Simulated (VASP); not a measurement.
All values below come from PBEsol GGA, VASP's PBE PAW potentials (set 64) (plane waves; VASP 6.6.1).

The input files of a VASP run:

### INCAR
```
! general
SYSTEM  = HRh
PREC    = Accurate
ENCUT   = 400
LREAL   = F   ! projection in real space or not
LASPH   = T
ICHARG  = 11

! electronic loop
EDIFF   = 1E-7
NELM    = 100
ALGO    = Normal   ! blocked Davidson
LMAXMIX = 4   ! l cut-off of mixed one-centre charges

! smearing
ISMEAR  = 0   ! Gaussian
SIGMA   = 0.05   ! width (eV)

! functional
GGA     = PS   ! PBEsol

! output
LWAVE   = F
LCHARG  = F
LORBIT  = 11   ! lm-projected
```

POSCAR:
```
HRh
1
    0.0000000000     1.9906801812     1.9906801812
    1.9906801812    -0.0000000000     1.9906801812
    1.9906801812     1.9906801812    -0.0000000000
H Rh
1 1
Direct
  0.5000000000   0.5000000000   0.5000000000
  0.0000000000   0.0000000000   0.0000000000
```

KPOINTS:
```
k-points along high-symmetry lines
15
Line-mode
Reciprocal
  0.000000   0.000000   0.000000 ! GAMMA
  0.500000   0.000000   0.500000 ! X

  0.500000   0.000000   0.500000 ! X
  0.625000   0.250000   0.625000 ! U

  0.375000   0.375000   0.750000 ! K
  0.000000   0.000000   0.000000 ! GAMMA

  0.000000   0.000000   0.000000 ! GAMMA
  0.500000   0.500000   0.500000 ! L

  0.500000   0.500000   0.500000 ! L
  0.500000   0.250000   0.750000 ! W

  0.500000   0.250000   0.750000 ! W
  0.500000   0.000000   0.500000 ! X
```

POTCAR, in this order: H Rh_pv (PBE.64 set). Program: vasp_std. Read from the step before: CHGCAR.

Output

File OUTCAR:
```
 ion  position               nearest neighbor table
   1  0.500  0.500  0.500-   2 1.99   2 1.99   2 1.99   2 1.99   2 1.99   2 1.99
   2  0.000  0.000  0.000-   1 1.99   1 1.99   1 1.99   1 1.99   1 1.99   1 1.99
  LATTYP: Found a face centered cubic cell.
 ALAT       =     3.9813603624
 Subroutine PRICEL returns:
 Original cell was already a primitive cell.
 Subroutine GETGRP returns: Found 48 space group operations
The static configuration has the point symmetry O_h .
The dynamic configuration has the point symmetry O_h .
 Subroutine INISYM returns: Found 48 space group operations
   k-points           NKPTS =     90   k-points in BZ     NKDIM =     90   number of bands    NBANDS=     12
   number of dos      NEDOS =    301   number of ions     NIONS =      2
   total plane-waves  NPLWV =   5832
   dimension x,y,z NGX =    18 NGY =   18 NGZ =   18
   dimension x,y,z NGXF=    36 NGYF=   36 NGZF=   36
   ions per type =               1   1
   PREC   = accura    normal or accurate (medium, high low for compatibility)
   ISTART =      0    job   : 0-new  1-cont  2-samecut
   ICHARG =     11    charge: 1-file 2-atom 10-const
   ISPIN  =      1    spin polarized calculation?
   LNONCOLLINEAR =      F non collinear calculations
   LSORBIT =      F    spin-orbit coupling
   INIWAV =      1    electr: 0-lowe 1-rand  2-diag
   ENCUT  =  400.0 eV  29.40 Ry    5.42 a.u.   4.59  4.59  4.59*2*pi/ulx,y,z
...
```

### OSZICAR
```
       N       E                     dE             d eps       ncg     rms          rms(c)
DAV:   1     0.105202881585E+03    0.10520E+03   -0.86685E+03  2184   0.120E+03
DAV:   2    -0.957798449572E+01   -0.11478E+03   -0.10935E+03  2308   0.344E+02
DAV:   3    -0.110431657206E+02   -0.14652E+01   -0.14592E+01  2436   0.438E+01
DAV:   4    -0.110519061667E+02   -0.87404E-02   -0.87395E-02  2428   0.347E+00
DAV:   5    -0.110520472635E+02   -0.14110E-03   -0.14109E-03  2452   0.393E-01
DAV:   6    -0.110520510086E+02   -0.37451E-05   -0.37465E-05  2560   0.573E-02
DAV:   7    -0.110520511244E+02   -0.11580E-06   -0.11424E-06  2260   0.811E-03
DAV:   8    -0.110520511268E+02   -0.24042E-08   -0.35581E-08  1556   0.137E-03
   1 F= -.11052051E+02 E0= -.11051172E+02  d E =-.175822E-02
```

### OUTCAR
```
 val. band max:       11.3418924183   @ k =   0.5179   0.0357   0.5179

 cond. band min:      11.3503427708   @ k =   0.5893   0.1786   0.5893



 k-point     1 :       0.0000    0.0000    0.0000
  band No.  band energies     occupation
      1     -35.1231      2.00000
      2     -35.1231      2.00000
      3     -35.1231      2.00000
      4      -0.0202      2.00000
      5       8.1299      2.00000
      6       8.1299      2.00000
      7       8.1299      2.00000
      8       9.7482      2.00000
      9       9.7482      2.00000
     10      22.9320      0.00000
     11      26.0774      0.00000
     12      28.0453      0.00000

 k-point     2 :       0.0357    0.0000    0.0357
  band No.  band energies     occupation
      1     -35.1293      2.00000
      2     -35.1253      2.00000
      3     -35.1253      2.00000
      4       0.0358      2.00000
      5       8.0908      2.00000
      6       8.1585      2.00000
      7       8.1585      2.00000
      8       9.6972      2.00000
      9       9.7629      2.00000
     10      22.6338      0.00000
     11      26.1581      0.00000
     12      28.0454      0.00000

 k-point     3 :       0.0714    0.0000    0.0714
  band No.  band energies     occupation
      1     -35.1477      2.00000
      2     -35.1321      2.00000
      3     -35.1321      2.00000
      4       0.2003      2.00000
      5       7.9770      2.00000
      6       8.2438      2.00000
      7       8.2438      2.00000
      8       9.5488      2.00000
      9       9.8067      2.00000
     10      21.9879      0.00000
     11      26.3938      0.00000
     12      28.0296      0.00000

 k-point     4 :       0.1071    0.0000    0.1071
  band No.  band energies     occupation
      1     -35.1770      2.00000
      2     -35.1433      2.00000
      3     -35.1433      2.00000
      4       0.4631      2.00000
      5       7.7986      2.00000
      6       8.3851      2.00000
      7       8.3851      2.00000
...
```

The density is held fixed in this step, so its total energy and stress have no physical meaning.

The structure comes from a computed database's HRh entry (Fm-3m); how it stands against other phases isn't given here. It was relaxed first.
